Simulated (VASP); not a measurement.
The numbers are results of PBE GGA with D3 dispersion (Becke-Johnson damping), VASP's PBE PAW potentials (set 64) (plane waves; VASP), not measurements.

VASP ran on this input.

### INCAR
```
ALGO=Normal
DIPOL=0.5 0.5 0.5
EDIFF=1E-6
ENCUT=400
GGA=PE
IDIPOL=3
ISIF=2
ISMEAR=0
ISYM=0
IVDW=12
LASPH=.TRUE.
LCHARG=.FALSE.
LDIPOL=.TRUE.
LMAXMIX=4
LORBIT=11
LREAL=.FALSE.
LVHAR=.TRUE.
LWAVE=.FALSE.
NELM=100
PREC=Accurate
SIGMA=0.05
SYSTEM=MoTe2 bilayer
```

### KPOINTS_OPT
```
k-points along high-symmetry lines
15
Line-mode
Reciprocal
  0.000000   0.000000   0.000000 ! GAMMA
  0.500000   0.000000   0.000000 ! M

  0.500000   0.000000   0.000000 ! M
  0.333333   0.333333   0.000000 ! K

  0.333333   0.333333   0.000000 ! K
  0.000000   0.000000   0.000000 ! GAMMA
```

File POSCAR:
```
MoTe2 bilayer
1
    3.5039641015    -0.0000000000     0.0000000000
   -1.7519820507     3.0345219520     0.0000000000
   -0.0000000000    -0.0000000000    26.8255350184
Te Mo
4 2
Direct
  0.3333330000   0.6666670000   0.4405594338
  0.3333330000   0.6666670000   0.3050873976
  0.6666670000   0.3333330000   0.6949126024
  0.6666670000   0.3333330000   0.5594405662
  0.6666670000   0.3333330000   0.3728026154
  0.3333330000   0.6666670000   0.6271973846
```

### KPOINTS
```
Automatic mesh
0
Gamma
12 12 1
0 0 0
```

POTCAR, in this order: Te Mo_sv (PBE.64 set). Program: vasp_std.

Output of the run:

OSZICAR:
```
       N       E                     dE             d eps       ncg     rms          rms(c)
DAV:   1     0.339510708544E+03    0.33951E+03   -0.23666E+04  6004   0.113E+03
DAV:   2    -0.137630857874E+02   -0.35327E+03   -0.34692E+03  6007   0.279E+02
DAV:   3    -0.362798237547E+02   -0.22517E+02   -0.22269E+02  5631   0.617E+01
DAV:   4    -0.372360243137E+02   -0.95620E+00   -0.95153E+00  6652   0.120E+01
DAV:   5    -0.372542528509E+02   -0.18229E-01   -0.18208E-01  5955   0.190E+00    0.218E+01
DAV:   6    -0.364662763108E+02    0.78798E+00   -0.87587E+00  5564   0.146E+01    0.898E+00
DAV:   7    -0.364833090790E+02   -0.17033E-01   -0.96920E+00  5094   0.124E+01    0.677E+00
DAV:   8    -0.359721684586E+02    0.51114E+00   -0.21248E+00  5701   0.658E+00    0.323E+00
DAV:   9    -0.359770178426E+02   -0.48494E-02   -0.46529E-01  6315   0.293E+00    0.145E+00
DAV:  10    -0.359615152614E+02    0.15503E-01   -0.81459E-02  6174   0.138E+00    0.408E-01
DAV:  11    -0.359613162318E+02    0.19903E-03   -0.43496E-03  6233   0.356E-01    0.247E-01
DAV:  12    -0.359612027444E+02    0.11349E-03   -0.92963E-04  5948   0.114E-01    0.142E-01
DAV:  13    -0.359611590481E+02    0.43696E-04   -0.98892E-05  5879   0.527E-02    0.128E-01
DAV:  14    -0.359611018413E+02    0.57207E-04   -0.19405E-04  5459   0.595E-02    0.490E-02
DAV:  15    -0.359611313109E+02   -0.29470E-04   -0.91193E-05  5744   0.364E-02    0.166E-02
DAV:  16    -0.359611623623E+02   -0.31051E-04   -0.75087E-06  5221   0.135E-02    0.125E-02
DAV:  17    -0.359612529088E+02   -0.90547E-04   -0.22892E-05  4528   0.154E-02    0.176E-02
DAV:  18    -0.359612795478E+02   -0.26639E-04   -0.93676E-06  4773   0.101E-02    0.148E-02
DAV:  19    -0.359612928589E+02   -0.13311E-04   -0.15766E-06  4121   0.535E-03    0.130E-02
DAV:  20    -0.359613136877E+02   -0.20829E-04   -0.24765E-06  3972   0.446E-03    0.487E-03
DAV:  21    -0.359613217268E+02   -0.80391E-05   -0.73856E-07  3622   0.333E-03    0.166E-03
DAV:  22    -0.359613296506E+02   -0.79238E-05   -0.33928E-07  3072   0.228E-03    0.215E-03
DAV:  23    -0.359613348082E+02   -0.51576E-05   -0.60681E-07  3531   0.184E-03    0.290E-03
DAV:  24    -0.359613411310E+02   -0.63228E-05   -0.19783E-07  3242   0.123E-03    0.205E-03
DAV:  25    -0.359613449165E+02   -0.37854E-05   -0.23873E-07  3360   0.139E-03    0.424E-04
DAV:  26    -0.359613461381E+02   -0.12217E-05   -0.66978E-08  2952   0.606E-04    0.204E-04
DAV:  27    -0.359613464024E+02   -0.26424E-06   -0.20593E-08  2812   0.458E-04
   1 F= -.38812185E+02 E0= -.38812185E+02  d E =-.597688E-21
       N       E                     dE             ncg
```

OUTCAR:
```
------------------------ aborting loop because EDIFF is reached ----------------------------------------
 Edisp (eV)   -2.85084
  FORCE on cell =-STRESS in cart. coord.  units (eV):
  Direction    XX          YY          ZZ          XY          YZ          ZX
  --------------------------------------------------------------------------------------
  Total      -0.38423    -0.38418    -0.19040     0.00005     0.00000    -0.00000
  in kB      -2.15828    -2.15797    -1.06950     0.00028     0.00001    -0.00001
  external pressure =       -1.80 kB  Pullay stress =        0.00 kB
  volume of cell :      285.23
      direct lattice vectors                 reciprocal lattice vectors
     3.503964101  0.000000000  0.000000000     0.285391052  0.164770599  0.000000000
    -1.751982051  3.034521952  0.000000000     0.000000000  0.329541198  0.000000000
     0.000000000  0.000000000 26.825535018     0.000000000  0.000000000  0.037277914
 POSITION                                       TOTAL-FORCE (eV/Angst)
 -----------------------------------------------------------------------------------
     -0.00000      2.02302     11.81824         0.000024     -0.000014     -0.010659
     -0.00000      2.02302      8.18413         0.000025     -0.000014      0.007068
      1.75198      1.01151     18.64140        -0.000025      0.000014     -0.007072
      1.75198      1.01151     15.00729        -0.000024      0.000014      0.010660
      1.75198      1.01151     10.00063        -0.000049      0.000028     -0.013358
     -0.00000      2.02302     16.82491         0.000049     -0.000028      0.013362
 -----------------------------------------------------------------------------------
    total drift:                               -0.000000     -0.000000      0.000010
  FREE ENERGIE OF THE ION-ELECTRON SYSTEM (eV)
  ---------------------------------------------------
  free  energy   TOTEN  =       -38.8121852740 eV

  energy  without entropy=      -38.8121852740  energy(sigma->0) =      -38.81218527

 total charge

# of ion       s       p       d       tot
------------------------------------------
    1        1.387   1.976   0.066   3.429
    2        1.384   1.982   0.062   3.428
    3        1.384   1.982   0.062   3.428
    4        1.387   1.976   0.066   3.429
    5        2.254   6.148   3.987  12.388
    6        2.254   6.148   3.987  12.388
--------------------------------------------------
tot         10.050  20.213   8.229  38.492
```
(Selected blocks of OUTCAR.)

The cell holds a wide vacuum, so values per volume refer to the whole cell.

The cell is a sheet with vacuum, built from a generated structure.
